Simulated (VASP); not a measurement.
OSZICAR of a VASP run on Ta (bcc):

**OSZICAR**
```
       N       E                     dE             d eps       ncg     rms           ort
DAV:   1     0.771159479701E+02    0.77116E+02   -0.53203E+03  3852   0.108E+03
DAV:   2    -0.522422060717E+01   -0.82340E+02   -0.81242E+02  3852   0.314E+02
DAV:   3    -0.118148062438E+02   -0.65906E+01   -0.63083E+01  3852   0.862E+01
DAV:   4    -0.122368224087E+02   -0.42202E+00   -0.39912E+00  3852   0.185E+01
DAV:   5    -0.122815382434E+02   -0.44716E-01   -0.43235E-01  3852   0.408E+00
SDA:   6    -0.115403895821E+02    0.74115E+00   -0.43216E+00  3852   0.108E+01   0.000E+00
DMP:   7    -0.117491360105E+02   -0.20875E+00   -0.65856E-01  3852   0.178E+00  -0.362E-01
DMP:   8    -0.117842671006E+02   -0.35131E-01   -0.55077E-01  3852   0.134E+00   0.106E-01
DMP:   9    -0.118107404227E+02   -0.26473E-01   -0.50059E-02  3852   0.145E-01  -0.521E-02
DMP:  10    -0.118112648618E+02   -0.52444E-03   -0.67393E-02  3852   0.206E-01  -0.984E-02
DMP:  11    -0.118154948498E+02   -0.42300E-02   -0.20523E-02  3852   0.352E-02   0.423E-02
DMP:  12    -0.118162889055E+02   -0.79406E-03   -0.51181E-03  3852   0.175E-02  -0.122E-02
DMP:  13    -0.118165862496E+02   -0.29734E-03   -0.36336E-03  3852   0.832E-03   0.200E-03
DMP:  14    -0.118167750552E+02   -0.18881E-03   -0.77044E-04  3852   0.175E-03   0.460E-04
DMP:  15    -0.118168070932E+02   -0.32038E-04   -0.40752E-04  3852   0.112E-03  -0.278E-04
DMP:  16    -0.118168311462E+02   -0.24053E-04   -0.15525E-04  3852   0.325E-04   0.164E-04
DMP:  17    -0.118168389653E+02   -0.78191E-05   -0.46507E-05  3852   0.125E-04  -0.230E-05
DMP:  18    -0.118168418511E+02   -0.28858E-05   -0.31333E-05  3852   0.700E-05   0.218E-05
DMP:  19    -0.118168436816E+02   -0.18304E-05   -0.87767E-06  3852   0.148E-05   0.187E-05
DMP:  20    -0.118168439743E+02   -0.29278E-06   -0.19528E-06  3852   0.580E-06  -0.240E-06
   1 F= -.11816844E+02 E0= -.11817080E+02  d E =0.708199E-03
```

Q: Which electronic solver shows in the log?

A: It is blocked Davidson (ALGO = Normal, or the opening steps of other solvers) and then steepest descent (the opening step of the all-band solvers) and then damped velocity friction (ALGO = Damped). The INCAR had ALGO = Damped.

Q: Can the final energy be trusted as converged?

A: The run converged. It stopped with EDIFF = 1E-6, NELM = 100 (PBE GGA, plane waves, VASP's PBE PAW potentials (set 64)).

The compound is Ta in the bcc structure. The cell was not relaxed at this level; it holds one atom and is slightly strained from cubic to body-centred orthorhombic (Immm). The run is one of a series of settings (ALGO = Damped against the base run), some of them coarse on purpose.
